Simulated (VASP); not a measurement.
Wanted: the native input for a VASP 6.6.1 run.

- Task: single point
- Functional: PBE
- Dispersion: D3(BJ)
- Potentials or basis: VASP PAW PBE potentials, release 64 (Sn_d, S, Te)
- Cutoff: 520 eV
- k mesh: 15 × 15 × 1
- Occupations: gaussian, width 0.1 eV
- Spin: no spin polarisation
- Dipole correction: yes
- Further INCAR settings: ALGO = Fast; EDIFF = 1e-06; NBANDS = 20

The structure of SnTeS lies in POSCAR:

```
SnTeS
1.0
    3.5898945112      0.0000000000      0.0000000000
   -1.7949472556      3.1089398436      0.0000000000
    0.0000000000      0.0000000000     32.0000000000
Sn S Te
1 1 1
Direct
    0.0000000000      0.0000000000      0.5098804659
    0.3333333333      0.6666666667      0.5582755275
    0.3333333333      0.6666666667      0.4318440066
```

The cell was built by a generator and needn't be a form met in nature.

One way to write it, as run:

INCAR

```
SYSTEM = SnTeS
  PREC = Accurate
  ENCUT = 520
  EDIFF = 1E-6
  ISMEAR = 0
  SIGMA = 0.1
  LREAL = .FALSE.
  LASPH = .TRUE.
  NELM = 100
  ALGO = Fast
  ISIF = 2
  LWAVE = .FALSE.
  LCHARG = .FALSE.
  LDIPOL = .TRUE.
  IDIPOL = 3
  DIPOL = 0.5 0.5 0.500
  GGA = PE
  IVDW = 12
  NBANDS = 20
```

KPOINTS

```
regular mesh
0
G
  15 15 1
  0 0 0
```

Potentials or basis: VASP PAW PBE potentials, release 64 (Sn_d, S, Te).

The run is started by

```bash
$ cat potpaw_PBE.64/Sn_d/POTCAR potpaw_PBE.64/S/POTCAR potpaw_PBE.64/Te/POTCAR > POTCAR
$ mpirun -np 1 vasp_std > vasp.out
```

It gave:

```json
{
  "Largest force": "0.005 eV/Å",
  "Band gap on the k mesh": "none (metal or under the smearing width)",
  "Dispersion energy per atom": "-0.278 eV"
}
```

It took 3.7 min on 1 thread of AMD EPYC 9R45 96-Core Processor (Zen 5) (shared host), peak memory 0.56 GiB.
